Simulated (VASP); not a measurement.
The system is In3SbO4.

```xyz
8
Lattice="5.3724 0.0000 0.0000 0.0000 5.3724 0.0000 0.0000 0.0000 5.3724" Properties=species:S:1:pos:R:3 pbc="T T T"
In    2.6862    0.0000    0.0000
In    0.0000    0.0000    2.6862
In    0.0000    2.6862    0.0000
Sb    0.0000    0.0000    0.0000
O     1.3435    1.3435    1.3435
O     4.0289    4.0289    1.3435
O     4.0289    1.3435    4.0289
O     1.3435    4.0289    4.0289
```

The cell was built by a generator and needn't be a form met in nature.

```yaml
Program: VASP 6.6.1
Task: relaxation of cell and atoms
Functional: PBE
Potentials_or_basis: VASP PAW PBE potentials, release 64 (In_d, Sb, O)
Cutoff: 520 eV
k_mesh: 3 × 3 × 3
Occupations: gaussian, width 0.15 eV
Spin: no spin polarisation
```

At the start: pressure 10.6 GPa; volume 19.38 Å³/atom.

**Question.** Where does the relaxation end?

**Answer.** Over 20 steps the energy falls by 455.2 meV/atom and the volume is 32.70 Å³/atom (+68.7 %); space group P-43m (No. 215, to 0.05 Å).

Step by step:
```tsv
step	energy change (eV)	largest force (eV/Å)	pressure (GPa)	volume (Å³)
1	0.0000	0.2984	10.56	155.06
2	-0.6280	1.2915	-2.26	185.53
3	-0.6896	0.9695	-1.48	177.65
4	-0.6717	0.8078	1.62	173.93
5	-0.6830	0.8831	0.88	175.55
6	-0.6869	0.9310	0.65	176.56
7	-0.6880	0.9551	0.55	177.11
8	-0.8636	0.9493	0.50	181.02
9	-1.3620	0.8291	0.11	193.10
10	-2.1094	0.8740	-0.46	218.85
11	-2.5591	4.7369	4.54	277.02
12	-2.6030	1.0548	0.11	228.39
13	-3.5711	0.2851	0.96	251.93
14	-3.4121	1.9936	3.00	264.28
15	-3.6059	0.1994	2.13	255.11
16	-3.5967	0.6706	1.94	257.74
17	-1.3760	3.0624	-9.85	306.77
18	-3.6407	0.1987	-0.19	263.17
19	-3.6422	0.0915	-0.12	262.40
20	-3.6417	0.0028	0.27	261.62
```

Final structure:
```xyz
8
Lattice="6.3958 0.0000 0.0000 0.0000 6.3958 0.0000 0.0000 0.0000 6.3958" Properties=species:S:1:pos:R:3 pbc="T T T"
In    3.1979    0.0000    0.0000
In    0.0000    0.0000    3.1979
In    0.0000    3.1979    0.0000
Sb    0.0000    0.0000    0.0000
O     1.1067    1.1067    1.1067
O     5.2891    5.2891    1.1067
O     5.2891    1.1067    5.2891
O     1.1067    5.2891    5.2891
```

Caveat: the volume moved by over 15 % at a fixed basis, so the end points are rough; the relaxation stopped at a loose force limit of 0.08 eV/Å, so its end isn't a converged minimum.

The PBE cell relaxation behind this (8 atoms in its input) took 6.6 min (wall time) on one MPI rank of Intel Xeon Platinum 8259CL (Skylake/Cascade Lake). Command: `mpirun -np 1 vasp_std > vasp.out`. The host was shared, so the time is rough.
